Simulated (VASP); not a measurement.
VASP runs on Ca₂GaCu₂ (space group Immm) share one base input (PBEsol GGA, plane waves, VASP's PBE PAW potentials (set 64)) and change the settings named in each case.

INCAR:
```
SYSTEM = Ca2GaCu2
PREC = Accurate; ENCUT = 300; LREAL = .False.
LASPH = .True.
EDIFF = 1E-6; NELM = 100; ALGO = Normal
LMAXMIX = 4
ISMEAR = -1; SIGMA = 0.1
GGA = PS
ISIF = 2
LWAVE = .False.; LCHARG = .False.
```

File KPOINTS:
```
K-points
0
G
  5 5 5
```

**POSCAR**
```
Ca2GaCu2
1
   -2.1868620000     2.7286480000     4.5802410000
    2.1868620000    -2.7286480000     4.5802410000
    2.1868620000     2.7286480000    -4.5802410000
Ca Ga Cu
2 1 2
Direct
  0.3054900000   0.8054900000   0.5000000000
  0.6945100000   0.1945100000   0.5000000000
  0.0000000000   0.0000000000   0.0000000000
  0.7464700000   0.5000000000   0.2464700000
  0.2535300000   0.5000000000   0.7535300000
```

POTCAR, in this order: Ca_sv Ga_d Cu (PBE.64 set). Program: vasp_std.

```csv
change,E(σ→0) (eV/atom),pressure (GPa),largest force (eV/Å),−TS (eV)
base run,-3.5116,-5.04,0.037,-0.0778
"GGA removed, POTCAR Ca_sv Ga_d Cu (LDA.64 set)",-3.7425,-7.49,0.074,-0.0794
"GGA_COMPAT = .FALSE., LNONCOLLINEAR = .TRUE., LSORBIT = .TRUE., MAGMOM = 0.0 0.0 0.0 0.0 0.0 0.0 0.0 0.0 0.0 0.0 0.0 0.0 0.0 0.0 0.0, program vasp_ncl",-3.5164,-4.91,0.037,-0.0779
KPOINTS 8×8×8 Γ-centred mesh,-3.5053,-4.92,0.066,-0.0855
```
 Energies of different potentials or functionals have different zeros.  At 300 eV the pressure can carry a Pulay error.

Left out are runs that ran out of time, are held back, or changed the cell or the kind of run, fixed moments of cells without a moment, rows past the twelfth, gaps on odd meshes, pressures of charged cells and columns that move by less than the noise.

The structure comes from a computed database's Ca2GaCu2 entry; how it stands against other phases isn't given here. The cell was not relaxed at this level, its lattice was scaled by up to 2.5 %.
